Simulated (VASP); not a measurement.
# HgTe (F-43m) in VASP: single point with LDA

Aim: the single point of HgTe with LDA.

Program: VASP 6.6.1. These are calculated values, not measurements. Logs are shortened: lines on timing, memory, paths and dates and some standing lists are left out, and cuts for length are marked.

## Step 1: The structure

Symmetry: F-43m, No. 216, cubic system. The conventional cell has a = 6.507 Å, b = 6.507 Å, c = 6.507 Å, α = 90.00°, β = 90.00°, γ = 90.00°. Hg (site symmetry -43m) is surrounded by 4 Te at 2.82 Å. Around Te (site symmetry -43m) lie 4 Hg at 2.82 Å.

The cell was built by a generator and needn't be a form met in nature.

## Step 2: Single point, LDA

Input file INCAR:

```
SYSTEM = HgTe
PREC = Accurate
ENCUT = 520
EDIFF = 1E-6
ISMEAR = -1
SIGMA = 0.02
LREAL = .False.
LASPH = .True.
NELM = 100
ALGO = Normal
ISIF = 2
LWAVE = .False.
LCHARG = .True.
LELF = .True.
LVHAR = .True.
NBANDS = 26
```

Input file KPOINTS:

```
regular mesh
0
Gamma
  6 8 8
  0 0 0
```

Input file POSCAR:

```
HgTe
1.0
    6.5070000000      0.0000000000      0.0000000000
    0.0000000000      4.6011438252      0.0000000000
    0.0000000000      0.0000000000      4.6011438252
Hg Te
2 2
Direct
    0.0000000000      0.0000000000      0.0000000000
    0.5000000000      0.5000000000      0.5000000000
    0.2500000000      0.5000000000      0.0000000000
    0.7500000000      0.0000000000      0.5000000000
```

Potentials or basis: VASP PAW LDA potentials, release 64 (Hg, Te).

Launch:

```bash
cat potpaw_LDA.64/Hg/POTCAR potpaw_LDA.64/Te/POTCAR > POTCAR
mpirun -np 1 vasp_std > vasp.out
```

OUTCAR:

```text
SYSTEM = HgTe
   PREC = Accurate
   ENCUT = 520
   EDIFF = 1E-6
   ISMEAR = -1
   LREAL = .False.
   LASPH = .True.
   NELM = 100
   ISIF = 2

 ion  position               nearest neighbor table
   1  0.000  0.000  0.000-   3 2.82   4 2.82   4 2.82   3 2.82
   2  0.500  0.500  0.500-   3 2.82   4 2.82   3 2.82   4 2.82
   3  0.250  0.500  0.000-   1 2.82   2 2.82   2 2.82   1 2.82
   4  0.750  0.000  0.500-   1 2.82   2 2.82   1 2.82   2 2.82

  LATTYP: Found a simple tetragonal cell.
 ALAT       =     4.6011438252
 C/A-ratio  =     1.4142135624

  Lattice vectors:

 A1 = (   0.0000000000,   4.6011438252,   0.0000000000)
 A2 = (   0.0000000000,   0.0000000000,   4.6011438252)
 A3 = (   6.5070000000,   0.0000000000,   0.0000000000)

Analysis of symmetry for initial positions (statically):
=====================================================================
 Subroutine PRICEL returns following result:

  LATTYP: Found a face centered cubic cell.
 ALAT       =     6.5070000000

  Lattice vectors:

 A1 = (   3.2535000000,   2.3005719126,   2.3005719126)
 A2 = (   0.0000000000,   0.0000000000,   4.6011438252)
 A3 = (   3.2535000000,  -2.3005719126,   2.3005719126)

   2 primitive cells build up your supercell.

 Routine SETGRP: Setting up the symmetry group for a
 simple tetragonal supercell.

 Subroutine GETGRP returns: Found  8 space group operations
 (whereof  8 operations were pure point group operations)
 out of a pool of 16 trial point group operations.

The static configuration has the point symmetry D_2d.

Analysis of symmetry for dynamics (positions and initial velocities):
=====================================================================
 Subroutine PRICEL returns following result:

  LATTYP: Found a face centered cubic cell.
 ALAT       =     6.5070000000

  Lattice vectors:

 A1 = (   3.2535000000,   2.3005719126,   2.3005719126)
 A2 = (   0.0000000000,   0.0000000000,   4.6011438252)
 A3 = (   3.2535000000,  -2.3005719126,   2.3005719126)

   2 primitive cells build up your supercell.

 Routine SETGRP: Setting up the symmetry group for a
 simple tetragonal supercell.

 Subroutine GETGRP returns: Found  8 space group operations
 (whereof  8 operations were pure point group operations)
 out of a pool of 16 trial point group operations.

The dynamic configuration has the point symmetry D_2d.

 Subroutine INISYM returns: Found  8 space group operations
 (whereof  8 operations are pure point group operations),
 and found     2 'primitive' translations

----------------------------------------------------------------------------------------

                                     Primitive cell

  volume of cell :      68.8783

  direct lattice vectors                    reciprocal lattice vectors
     3.253500000  2.300571913  2.300571913     0.153680652  0.217337262  0.000000000
     0.000000000  0.000000000  4.601143825    -0.153680652  0.000000000  0.217337262
     3.253500000 -2.300571913  2.300571913     0.153680652 -0.217337262  0.000000000

  length of vectors
     4.601143825  4.601143825  4.601143825     0.266182697  0.266182697  0.266182697

  position of ions in fractional coordinates (direct lattice)
     0.000000000  0.000000000  0.000000000
     0.750000000  0.750000000  0.750000000

  ion indices of the primitive-cell ions
   primitive index   ion index
                 1           1
                 2           3

----------------------------------------------------------------------------------------

 KPOINTS: regular mesh

Automatic generation of k-mesh.
 Grid dimensions read from file:
 generate k-points for:    6    8    8

 Generating k-lattice:

  Cartesian coordinates                     Fractional coordinates (reciprocal lattice)
     0.025613442  0.000000000  0.000000000     0.166666667  0.000000000  0.000000000
     0.000000000  0.027167158  0.000000000     0.000000000  0.125000000  0.000000000
     0.000000000  0.000000000  0.027167158     0.000000000  0.000000000  0.125000000

  Length of vectors
     0.025613442  0.027167158  0.027167158

  Shift w.r.t. Gamma in fractional coordinates (k-lattice)
     0.000000000  0.000000000  0.000000000

 Subroutine IBZKPT returns following result:
 ===========================================

 Found     60 irreducible k-points:

 Following reciprocal coordinates:
            Coordinates               Weight
  0.000000  0.000000  0.000000      1.000000
  0.166667  0.000000  0.000000      2.000000
  0.333333  0.000000  0.000000      2.000000
  0.500000  0.000000  0.000000      1.000000
  0.000000  0.125000  0.000000      4.000000
  0.166667  0.125000  0.000000      8.000000
[... 16 lines left out ...]
  0.333333  0.125000  0.125000      8.000000
  0.500000  0.125000  0.125000      4.000000
 [... further k-points ...]
   k-points           NKPTS =     60   k-points in BZ     NKDIM =     60   number of bands    NBANDS=     26
   number of dos      NEDOS =    301   number of ions     NIONS =      4
   total plane-waves  NPLWV =  62208
   dimension x,y,z NGX =    48 NGY =   36 NGZ =   36
   dimension x,y,z NGXF=    96 NGYF=   72 NGZF=   72
   ions per type =               2   2
   NGX,Y,Z   is equivalent  to a cutoff of  12.26, 13.01, 13.01 a.u.
   NGXF,Y,Z  is equivalent  to a cutoff of  24.53, 26.01, 26.01 a.u.
 SYSTEM =  HgTe
   PREC   = accura    normal or accurate (medium, high low for compatibility)
   ISTART =      0    job   : 0-new  1-cont  2-samecut
   ICHARG =      2    charge: 1-file 2-atom 10-const
   ISPIN  =      1    spin polarized calculation?
   LNONCOLLINEAR =      F non collinear calculations
   LSORBIT =      F    spin-orbit coupling
   LASPH  =      T    aspherical Exc in radial PAW
   ENCUT  =  520.0 eV  38.22 Ry    6.18 a.u.  12.10  8.56  8.56*2*pi/ulx,y,z
   NELM   =    100;   NELMIN=  2; NELMDL= -5     # of ELM steps
   EDIFF  = 0.1E-05   stopping-criterion for ELM
   LREAL  =      F    real-space projection
   EDIFFG = 0.1E-04   stopping-criterion for IOM
   NSW    =      0    number of steps for IOM
   IBRION =     -1    ionic relax: 0-MD 1-quasi-New 2-CG
   NFREE  =      0    steps in history (QN), initial steepest desc. (CG)
   ISIF   =      2    stress and relaxation
   ISYM   =      2    0-nonsym 1-usesym 2-fastsym
   POTIM  = 0.5000    time-step for ionic-motion
   TEBEG  =    0.0;   TEEND  =   0.0 temperature during run
   PSTRESS=    0.0 pullay stress
   NELECT =      36.0000    total number of electrons
   NUPDOWN=      -1.0000    fix difference up-down
   EMIN   =  10.00;   EMAX   =-10.00  energy-range for DOS
   EFERMI =   0.00;   METHOD = LEGACY
   ISMEAR =    -1;   SIGMA  =   0.02  broadening in eV -4-tet -1-fermi 0-gaus
   EFERMI_NEDOS =   21; number of points for ismear=-14 and -15
   IALGO  =     38    algorithm
   IMIX   =      4    mixing-type and parameters
     AMIX     =   0.40;   BMIX     =  1.00
     AMIX_MAG =   1.60;   BMIX_MAG =  1.00
  volume/ion in A,a.u.               =      34.44       232.41
  Fermi-wavevector in a.u.,A,eV,Ry     =   1.046658  1.977897 14.905091  1.095493
  Thomas-Fermi vector in A             =   2.181506
   LORBIT       =      0    0 simple, 1 ext, 2 COOP (PROOUT), +10 PAW based schemes
   GGA     = CA    functional components
   LHFCALC =     F    Hartree Fock is set to
   AEXX    =    0.0000 exact exchange contribution
   IVDW    =     0    specifies the selected vdW correction
   LEPSILON=     F    determine dielectric tensor
   LRPA    =     F    only Hartree local field effects (RPA)
 non-spin polarized calculation
  energy-cutoff  :      520.00
  volume of cell :      137.76
 maximum number of plane-waves:      3752
   NGX = 25   NGY = 17   NGZ = 17

 number of electron      36.0000005 magnetization

 Free energy of the ion-electron system (eV)
  ---------------------------------------------------
  ext. energy  EPLUGINS =         0.00000000
  ---------------------------------------------------
  free energy    TOTEN  =       -10.06234250 eV

  energy without entropy =      -10.06210387  energy(sigma->0) =      -10.06222318

 E-fermi :   2.7069     XC(G=0):  -9.0131

 val. band max:        2.6903252123   @ k =   0.0000   0.0000   0.0000
 cond. band min:       3.2288384658   @ k =   0.0000   0.1250   0.0000
 fundamental gap:      0.5385132535
 Fermi energy:         2.7069071687

 k-point     1 :       0.0000    0.0000    0.0000
  band No.  band energies     occupation
      1      -9.2094      2.00000
      2      -8.4671      2.00000
      3      -4.5691      2.00000
      4      -4.5689      2.00000
      5      -4.5689      2.00000
      6      -4.3939      2.00000
[... 18 lines left out ...]
     25       8.9352      0.00000
     26      10.6392      0.00000

 k-point     2 :       0.1667    0.0000    0.0000
  band No.  band energies     occupation
      1      -9.1644      2.00000
      2      -8.5218      2.00000
      3      -4.5650      2.00000
      4      -4.5507      2.00000
      5      -4.5507      2.00000
      6      -4.4001      2.00000
[... 18 lines left out ...]
     25       9.5776      0.00000
     26      10.2407      0.00000

 k-point     3 :       0.3333    0.0000    0.0000
  band No.  band energies     occupation
      1      -9.0382      2.00000
      2      -8.6675      2.00000
      3      -4.5458      2.00000
      4      -4.4988      2.00000
      5      -4.4988      2.00000
      6      -4.4348      2.00000
[... 18 lines left out ...]
     25       9.5566      0.00000
     26       9.7938      0.00000

 k-point     4 :       0.5000    0.0000    0.0000
  band No.  band energies     occupation
      1      -8.8577      2.00000
      2      -8.8577      2.00000
      3      -4.4987      2.00000
      4      -4.4987      2.00000
      5      -4.4222      2.00000
      6      -4.4222      2.00000
[... 18 lines left out ...]
     25       8.7809      0.00000
     26       8.7809      0.00000

 k-point     5 :       0.0000    0.1250    0.0000
  band No.  band energies     occupation
      1      -9.1592      2.00000
      2      -8.4686      2.00000
      3      -4.5574      2.00000
      4      -4.5550      2.00000
      5      -4.5489      2.00000
      6      -4.3834      2.00000
[... 18 lines left out ...]
     25       9.6474      0.00000
     26      10.0763      0.00000

 k-point     6 :       0.1667    0.1250    0.0000
  band No.  band energies     occupation
      1      -9.1168      2.00000
      2      -8.5188      2.00000
      3      -4.5460      2.00000
      4      -4.5413      2.00000
      5      -4.5326      2.00000
      6      -4.3920      2.00000
[... 427 lines left out ...]
 k-point    21 :       0.0000    0.1250    0.1250
  band No.  band energies     occupation
      1      -9.1102      2.00000
      2      -8.4677      2.00000
      3      -4.5579      2.00000
      4      -4.5288      2.00000
      5      -4.5286      2.00000
      6      -4.3706      2.00000
[... 18 lines left out ...]
     25       9.6370      0.00000
     26       9.7585      0.00000

 k-point    22 :       0.1667    0.1250    0.1250
  band No.  band energies     occupation
      1      -9.0703      2.00000
      2      -8.5140      2.00000
      3      -4.5402      2.00000
      4      -4.5225      2.00000
      5      -4.5107      2.00000
      6      -4.3791      2.00000
[... 18 lines left out ...]
     25       8.7863      0.00000
     26      10.4176      0.00000

 k-point    23 :       0.3333    0.1250    0.1250
  band No.  band energies     occupation
      1      -8.9591      2.00000
      2      -8.6380      2.00000
      3      -4.5114      2.00000
      4      -4.4870      2.00000
      5      -4.4484      2.00000
      6      -4.4171      2.00000
[... 18 lines left out ...]
     25       8.1103      0.00000
     26       9.7870      0.00000

 k-point    24 :       0.5000    0.1250    0.1250
  band No.  band energies     occupation
      1      -8.8018      2.00000
      2      -8.8018      2.00000
      3      -4.4720      2.00000
      4      -4.4720      2.00000
      5      -4.4283      2.00000
      6      -4.4283      2.00000
[... 18 lines left out ...]
     25       8.6160      0.00000
     26       8.6160      0.00000

 [... further k-points ...]

------------------------ aborting loop because EDIFF is reached ----------------------------------------

  FORCE on cell =-STRESS in cart. coord.  units (eV):
  Direction    XX          YY          ZZ          XY          YZ          ZX
  --------------------------------------------------------------------------------------
  -------------------------------------------------------------------------------------
  Total       -1.0697234     -1.0516611     -1.0516611      0.0000000      0.0000000      0.0000000
  in kB      -12.4414118    -12.2313378    -12.2313378      0.0000000      0.0000000      0.0000000
  external PRESSURE =     -12.3013625 kB  Pullay stress =       0.0000000 kB

 VOLUME and BASIS-vectors are now :
 -----------------------------------------------------------------------------
  energy-cutoff  :      520.00
  volume of cell :      137.76
      direct lattice vectors                 reciprocal lattice vectors
     6.507000000  0.000000000  0.000000000     0.153680652  0.000000000  0.000000000
     0.000000000  4.601143825  0.000000000     0.000000000  0.217337262  0.000000000
     0.000000000  0.000000000  4.601143825     0.000000000  0.000000000  0.217337262

 POSITION                                       TOTAL-FORCE (eV/Angst)
 -----------------------------------------------------------------------------------
      0.00000      0.00000      0.00000         0.000000      0.000000     -0.000000
      3.25350      2.30057      2.30057         0.000000      0.000000      0.000000
      1.62675      2.30057      0.00000        -0.000000     -0.000000     -0.000000
      4.88025      0.00000      2.30057        -0.000000     -0.000000      0.000000
 -----------------------------------------------------------------------------------
    total drift:                               -0.000000     -0.000000     -0.000000

  FREE ENERGIE OF THE ION-ELECTRON SYSTEM (eV)
  ---------------------------------------------------
  free  energy   TOTEN  =       -10.0623425018 eV

  energy  without entropy=      -10.0621038667  energy(sigma->0) =      -10.06222318
```

Wall time 65 s (1 thread of Intel Xeon 6975P-C (Granite Rapids), shared host); peak memory 0.32 GiB.

What came out:

| Item | Value |
| --- | --- |
| Free energy | -10.0623 eV |
| Pressure | -1.2 GPa |
| Band gap on the k mesh | none (metal or under the smearing width) |

The run has no spin-orbit coupling, so splittings on Hg, Te are missing.
